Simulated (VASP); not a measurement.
# Cs: Cs into a neighbouring Cs vacancy

How hard is this move in Cs: Cs into a neighbouring Cs vacancy? Both ends are relaxed first, then a band of images between them.

Calculated with VASP 6.6.1; PBEsol; plane waves and PAW (Cs_sv).

Most raw output is cut from this account.

## 1. The host crystal

It takes space group Im-3m (No. 229, cubic). Conventional cell: a = 6.050 Å, b = 6.050 Å, c = 6.050 Å, α = 90.00°, β = 90.00°, γ = 90.00°.

Structure file:

```xyz
1
Lattice="-3.0250 3.0250 3.0250 3.0250 -3.0250 3.0250 3.0250 3.0250 -3.0250" Properties=species:S:1:pos:R:3 pbc="T T T"
Cs    0.0000    0.0000    0.0000
```

## 2. Relax the host

The later steps need the crystal at this functional's own lattice; a raised cutoff keeps the stress reliable while the cell changes.

File INCAR:

```
SYSTEM = Cs
PREC = Accurate
ENCUT = 350
EDIFF = 1E-06
NELM = 120
ISMEAR = 1
SIGMA = 0.15
LREAL = .FALSE.
ALGO = Normal
GGA = PS
NBANDS = 10
LORBIT = 11
LWAVE = .FALSE.
LCHARG = .FALSE.
KPAR = 6
LASPH = .TRUE.
IBRION = 2
NSW = 40
ISIF = 3
EDIFFG = -0.02
POTIM = 0.4
```

File POSCAR:

```
Cs
1.0
   -3.0250000000      3.0250000000      3.0250000000
    3.0250000000     -3.0250000000      3.0250000000
    3.0250000000      3.0250000000     -3.0250000000
Cs
1
Direct
    0.0000000000      0.0000000000      0.0000000000
```

File KPOINTS:

```
Automatic mesh
0
Gamma
8 8 8
0 0 0
```

The projector-augmented-wave data sets are Cs_sv (PBE family, release 64).

Started as:

```bash
mpirun -np 6 vasp_std
```

Elapsed: 6.4 s, on 6 MPI ranks of Intel Xeon 6975P-C (Granite Rapids), shared host; peak memory 1 GiB; 31 s of CPU time.

This run has no spin polarisation. Its electron count is odd, so without a moment it is a metal by construction. The k-mesh is coarse for a metal. The PAW data sets were made with PBE, which is usual practice but a small mismatch for other functionals. The run keeps the 48 symmetry operations of its start, so it cannot find a distortion of lower symmetry.

The steps of the relaxation:

```
step  energy less that of the first step (eV)  largest force (eV/Å)  pressure (GPa)  volume (Å³)
   1                                   0.0000                0.0000           -0.06       110.72
   2                                  -0.0002                0.0000           -0.05       110.22
   3                                  -0.0005                0.0000           -0.02       108.71
```

```
conventional cell, symmetrised  before   after  change
                         a (Å)   6.050   6.013  -0.6 %
                         b (Å)   6.050   6.013  -0.6 %
                         c (Å)   6.050   6.013  -0.6 %
              volume (Å³/atom)  110.72  108.71  -1.8 %
```

The relaxed structure:

```cif
data_structure
_symmetry_space_group_name_H-M 'P 1'
_symmetry_Int_Tables_number 1
_cell_length_a 5.2076
_cell_length_b 5.2076
_cell_length_c 5.2076
_cell_angle_alpha 109.471
_cell_angle_beta 109.471
_cell_angle_gamma 109.471
_cell_volume 108.71
loop_
_atom_site_label
_atom_site_type_symbol
_atom_site_fract_x
_atom_site_fract_y
_atom_site_fract_z
_atom_site_occupancy
Cs1 Cs 0.00000 0.00000 0.00000 1
```

Numbers from this step:

| Item | Value |
| --- | --- |
| electronic cycles | 22 |
| electrons | 9 |
| free energy (TOTEN) | -0.9382 eV |
| energy at zero smearing | -0.9367 eV |
| Fermi energy | 0.5214 eV |
| metallic | yes |

The run ended after 3 ionic steps, 0.000 eV below its first step, once forces and stress met EDIFFG = -0.02.

## 3. Relax the start

System of this step: Cs. The cell holds 53 atoms: 53 Cs. Cell: a = 18.040 Å, b = 18.040 Å, c = 18.040 Å, α = 90.0°, β = 90.0°, γ = 90.0°. It derives from Cs. Nearest the centre at fractional (0.083, 0.083, 0.083): Cs5 at 2.59 Å, Cs11 at 4.94 Å, Cs1 at 4.99 Å, Cs4 at 4.99 Å, Cs3 at 5.00 Å, Cs28 at 5.01 Å, Cs33 at 5.01 Å, Cs37 at 6.53 Å.

A path needs two true minima; the start is relaxed with symmetry off.

File INCAR:

```
SYSTEM = Cs
PREC = Normal
ENCUT = 280
EDIFF = 1E-05
NELM = 120
ISMEAR = 1
SIGMA = 0.15
LREAL = Auto
ALGO = Fast
GGA = PS
NBANDS = 276
LORBIT = 11
LWAVE = .FALSE.
LCHARG = .FALSE.
NCORE = 6
LASPH = .TRUE.
IBRION = 2
NSW = 60
ISIF = 2
EDIFFG = -0.05
POTIM = 0.4
MAXMIX = 40
ISYM = 0
```

File POSCAR:

```
Cs
1.0
   18.0395218248      0.0000000000      0.0000000000
    0.0000000000     18.0395218248      0.0000000000
    0.0000000000      0.0000000000     18.0395218248
Cs
53
Direct
    0.3337164745      0.0009109090      0.0003663479
    0.6652218865      0.0010037471      0.0004948851
   -0.0005953076      0.3339776055      0.0004041930
    0.0003260979      0.0000315111      0.3339394613
    0.1658501771      0.1664860522      0.1661321522
    0.3339972602      0.3333773723     -0.0003242400
    0.3324664495     -0.0002851431      0.3333423603
    0.4996944454      0.1681013653      0.1677827986
    0.6636608637      0.3312390281     -0.0001937658
    0.6661985940      0.0002368610      0.3335742731
    0.8356813321      0.1654337950      0.1662480248
    0.0022647736      0.6673836513      0.0007351230
   -0.0005698670      0.3315061505      0.3335189976
    0.1667875281      0.4986392632      0.1659091891
    0.3332534601      0.6656192425     -0.0001089496
    0.0001058598      0.0000394536      0.6661053529
    0.1673249414      0.1676546829      0.5003557171
    0.3324261804      0.3341444992      0.3327773984
    0.5009747050      0.4988117341      0.1676805153
    0.6666444228      0.6652822077     -0.0003480131
    0.3333933152      0.0003024374      0.6655777375
    0.4987722812      0.1668879414      0.4994825255
    0.6669277663      0.3341753950      0.3315053609
    0.8336153675      0.5013577377      0.1663368056
    0.6657677354      0.0008339953      0.6669476570
    0.8343265781      0.1662839340      0.4983571424
   -0.0001219664      0.6661723874      0.3341929169
    0.1668813430      0.8315252485      0.1653416171
    0.0009798364      0.3340869730      0.6659568437
    0.1666655039      0.5004939971      0.5005193090
    0.3343048027      0.6669510264      0.3332281993
    0.4997130211      0.8345038109      0.1641711967
    0.1665129428      0.1667032532      0.8317530819
    0.3337023160      0.3326112731      0.6676228393
    0.4998607590      0.5007418747      0.5013513037
    0.6670912119      0.6656957750      0.3316544433
    0.8352772697      0.8332099462      0.1659032707
    0.5001599345      0.1664544534      0.8342780837
    0.6667042821      0.3333485771      0.6658744287
    0.8338539326      0.4988537759      0.5007382562
    0.8350228875      0.1649762826      0.8305990821
    0.0006839192      0.6694914620      0.6655569645
    0.1652800493      0.8339863095      0.4990679114
    0.1661056480      0.4996140502      0.8339231517
    0.3328839840      0.6669747490      0.6664709484
    0.4990635327      0.8329787493      0.4989463139
    0.5000072230      0.4987539955      0.8321216666
    0.6682819665      0.6666077026      0.6666069068
    0.8339004619      0.8328667389      0.4997466281
    0.8338046859      0.5003131079      0.8320480479
    0.1675905743      0.8326787318      0.8321624830
    0.4990016641      0.8329003447      0.8351374834
    0.8320300439      0.8335108057      0.8309631770
```

File KPOINTS:

```
Automatic mesh
0
Gamma
1 1 1
0 0 0
```

Started as:

```bash
mpirun -np 6 vasp_gam
```

Run time: 6.6 min. Hardware: 6 MPI ranks; peak memory 2 GiB.

Relaxation path:

```
step  energy less that of the first step (eV)  largest force (eV/Å)
   1                                   0.0000                0.0689
   2                                  -0.3305                0.0594
   3                                  -0.3305                0.0606
   4                                  -0.3317                0.0537
   5                                  -0.3353                0.0546
   6                                  -0.3420                0.0538
   7                                  -0.3537                0.0466
```

The atoms that moved most (Å):

```
atom      dx      dy      dz  length
Cs53   0.031   0.027   0.043   0.060
Cs33  -0.028  -0.028   0.040   0.056
Cs51  -0.029   0.036   0.031   0.056
Cs41   0.022  -0.017   0.044   0.052
Cs28  -0.025   0.036  -0.015   0.047
 Cs5  -0.022  -0.027  -0.027   0.044
Cs37   0.016   0.031  -0.026   0.044
Cs11   0.014  -0.023  -0.033   0.042
```

Numbers from this step:

| Property | Result |
| --- | --- |
| electronic cycles | 163 |
| electrons | 477 |
| free energy (TOTEN) | -50.6798 eV |
| energy at zero smearing | -50.7457 eV |
| Fermi energy | 0.4974 eV |

The run ended after 7 ionic steps, 0.354 eV below its first step, once the forces on the free atoms met EDIFFG = -0.05.

## 4. Relax the end

The end state is relaxed in the same way, so that both ends share their errors.

INCAR is that of step 3.

File POSCAR:

```
Cs
1.0
   18.0395218248      0.0000000000      0.0000000000
    0.0000000000     18.0395218248      0.0000000000
    0.0000000000      0.0000000000     18.0395218248
Cs
53
Direct
    0.3333315961      0.0009973285     -0.0002623831
    0.6659689155      0.0002566710      0.0007762420
    0.0007357818      0.3355201694      0.0002318991
   -0.0006567914     -0.0001396702      0.3332529558
    0.0001205546     -0.0000332911      0.0001928720
    0.3314809005      0.3342531237     -0.0006372001
    0.3320326794      0.0007070599      0.3347938221
    0.5005466089      0.1668453403      0.1656331356
    0.6698503069      0.3343092556     -0.0012631096
    0.6658023002      0.0000964319      0.3316096389
    0.8335202899      0.1661577047      0.1680262045
    0.0010667186      0.6636607273      0.0000462347
   -0.0017932488      0.3345635632      0.3335197084
    0.1672746711      0.4988191209      0.1686938050
    0.3355729419      0.6654861797      0.0004133315
   -0.0007464748     -0.0000261314      0.6652634843
    0.1687367277      0.1655921598      0.4996717387
    0.3338893158      0.3326153978      0.3330680132
    0.4993751056      0.4998520352      0.1653689132
    0.6661810795      0.6664372893     -0.0003699943
    0.3333961841     -0.0003249556      0.6675017347
    0.4996416802      0.1665151665      0.4992629723
    0.6660829319      0.3319314194      0.3339084981
    0.8320666500      0.4991730863      0.1670649529
    0.6671129905     -0.0004435980      0.6644279535
    0.8337995466      0.1669544387      0.4984341257
    0.0008540383      0.6658893736      0.3320847546
    0.1667728011      0.8331354673      0.1668913112
   -0.0017802557      0.3353425109      0.6659985131
    0.1649596821      0.5006860960      0.4996066369
    0.3336934964      0.6662901507      0.3332671005
    0.5002724827      0.8325055365      0.1674191696
    0.1661456993      0.1657024647      0.8334187374
    0.3338267403      0.3330793583      0.6657104110
    0.5006871419      0.4980483642      0.4988571048
    0.6667104848      0.6651576917      0.3333643699
    0.8332725078      0.8343297453      0.1656524598
    0.4993060719      0.1670360575      0.8306086895
    0.6701036118      0.3325587554      0.6658575155
    0.8342880454      0.4999558394      0.4980271887
    0.8340283932      0.1676150043      0.8328344883
   -0.0003122038      0.6672054666      0.6656591231
    0.1671526979      0.8335542909      0.4992517178
    0.1651232756      0.4997498760      0.8323627729
    0.3344435736      0.6668264108      0.6675337457
    0.5001492522      0.8336248057      0.4991319072
    0.5007406487      0.5019786536      0.8329899899
    0.6660094713      0.6664916768      0.6661330824
    0.8325556194      0.8334865454      0.4996774665
    0.8349285791      0.5000002236      0.8336924470
    0.1677221513      0.8329998923      0.8349262098
    0.4992985466      0.8324371591      0.8329272615
    0.8332061488      0.8317797243      0.8332944245
```

KPOINTS is that of step 3.

Started as:

```bash
mpirun -np 6 vasp_gam
```

Wall time 4.1 min (6 MPI ranks); peak memory 2 GiB.

Relaxation path:

```
step  energy less that of the first step (eV)  largest force (eV/Å)
   1                                   0.0000                0.0627
   2                                  -0.0027                0.0613
   3                                  -0.0062                0.0601
   4                                  -0.0129                0.0557
   5                                  -0.0247                0.0446
```

The atoms that moved most (Å):

```
atom      dx      dy      dz  length
 Cs3   0.022  -0.040   0.027   0.053
Cs13   0.032  -0.035  -0.024   0.053
 Cs7  -0.016   0.021  -0.035   0.044
 Cs4   0.030   0.022  -0.023   0.044
Cs18  -0.028  -0.023  -0.023   0.043
 Cs1  -0.021   0.019   0.029   0.040
 Cs5   0.021   0.025   0.020   0.038
 Cs6  -0.014  -0.026   0.018   0.035
```

This step gave:

| Item | Value |
| --- | --- |
| electronic cycles | 75 |
| free energy (TOTEN) | -50.6753 eV |
| energy at zero smearing | -50.7429 eV |
| Fermi energy | 0.4986 eV |

The run ended after 5 ionic steps, 0.025 eV below its first step, once the forces on the free atoms met EDIFFG = -0.05.

[end of part 1 of 2]

[Lines on the potential files, build, host, timing and source positions are cut from VASP's logs without a mark.]

[Logs are printed without paths, hosts, clocks, repeated set-up lines and the standing remarks that a program may print on its own settings, such as how far it seeks lower states.]

[Hosts, paths, dates, database ids (printed as entryN), source tags and the programs' standing remarks are cut or masked in the printed files.]

[Runs that stopped without an error message from VASP are left out.]
